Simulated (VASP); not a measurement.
Calculation: r2SCAN+rVV10, VASP's PBE PAW potentials (set 64) (plane waves; VASP 6.6.1).

VASP ran on this input.

**INCAR**
```
SYSTEM = ZrN
PREC = Accurate; ENCUT = 520; LREAL = .FALSE.
LASPH = .TRUE.
EDIFF = 1E-7; NELM = 100; ALGO = Normal
LMAXMIX = 4; LMIXTAU = .TRUE.
ISMEAR = -5
METAGGA = R2SCAN; LUSE_VDW = .TRUE.; BPARAM = 11.95
CPARAM = 0.0093
ISIF = 2
LWAVE = .FALSE.; LCHARG = .FALSE.; LORBIT = 11
NEDOS = 601
```

**KPOINTS**
```
Automatic mesh
0
Gamma
15 15 15
0 0 0
```

POSCAR:
```
ZrN
1
    0.0000000000     2.2901457956     2.2901457956
    2.2901457956     0.0000000000     2.2901457956
    2.2901457956     2.2901457956     0.0000000000
N Zr
1 1
Direct
  0.0000000000   0.0000000000   0.0000000000
  0.5000000000   0.5000000000   0.5000000000
```

### KPOINTS_OPT
```
k-points along high-symmetry lines
10
Line-mode
Reciprocal
  0.000000   0.000000   0.000000 ! GAMMA
  0.500000   0.000000   0.500000 ! X

  0.500000   0.000000   0.500000 ! X
  0.625000   0.250000   0.625000 ! U

  0.375000   0.375000   0.750000 ! K
  0.000000   0.000000   0.000000 ! GAMMA

  0.000000   0.000000   0.000000 ! GAMMA
  0.500000   0.500000   0.500000 ! L

  0.500000   0.500000   0.500000 ! L
  0.500000   0.250000   0.750000 ! W

  0.500000   0.250000   0.750000 ! W
  0.500000   0.000000   0.500000 ! X
```

POTCAR, in this order: N Zr_sv (PBE.64 set). Program: vasp_std.

Question: What does the run give for the energy per atom (σ→0), band gap (over mesh and band path)?

Answer: 
- energy per atom (σ→0): -17.786 eV/atom
- band gap (over mesh and band path): none (metal, semimetal or under 0.01 eV)

File OSZICAR:
```
...
DAV:  18    -0.355714783562E+02   -0.12904E-05   -0.50370E-07  3336   0.790E-03    0.303E-02
DAV:  19    -0.355714682904E+02    0.10066E-04   -0.19337E-05  3312   0.445E-02    0.791E-03
DAV:  20    -0.355714766510E+02   -0.83606E-05   -0.10406E-05  3592   0.269E-02    0.965E-03
DAV:  21    -0.355714770010E+02   -0.35004E-06   -0.90131E-07  3504   0.809E-03    0.775E-03
DAV:  22    -0.355714767384E+02    0.26268E-06   -0.89567E-07  3356   0.102E-02    0.822E-04
DAV:  23    -0.355714766598E+02    0.78557E-07   -0.90763E-08  1516   0.370E-03
   1 F= -.35571477E+02 E0= -.35571477E+02  d E =0.000000E+00
       N       E                     dE             ncg
```

The structure comes from a measured ZrN entry (Fm-3m) of the Crystallography Open Database, whose conditions weren't checked. It was relaxed first. The electron count is odd and the run is not spin-polarised, which forces a metal.
